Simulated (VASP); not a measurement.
Energy against volume of IrO₂ (rutile). All values below come from PBE GGA with D3 dispersion (zero damping), VASP's PBE PAW potentials (set 64) (plane waves; VASP). Settings: 520 eV cut-off, 7×7×10 Γ-centred mesh, first-order Methfessel-Paxton smearing of 0.10 eV, potentials Ir O.

Shape and ions are relaxed at each volume.

```
V (Å³/atom)  E (eV/atom)
-----------  -----------
10.526          -7.27015
10.851          -7.27965
11.177          -7.27249
11.502          -7.25127
```

Q: Fit these four points and predict the energy of the run at 10.200 Å³/atom.

A: A cubic in V^(−2/3), the third-order Birch-Murnaghan form, passes through the four points with V0 = 10.87 Å³/atom and B0 = 271 GPa, and gives -7.2409 eV/atom there. The run gave -7.2409 eV/atom, -0.0 meV/atom from the fit; all five points give B0 = 271 GPa.

The compound is IrO2 in the rutile structure. It was relaxed first.
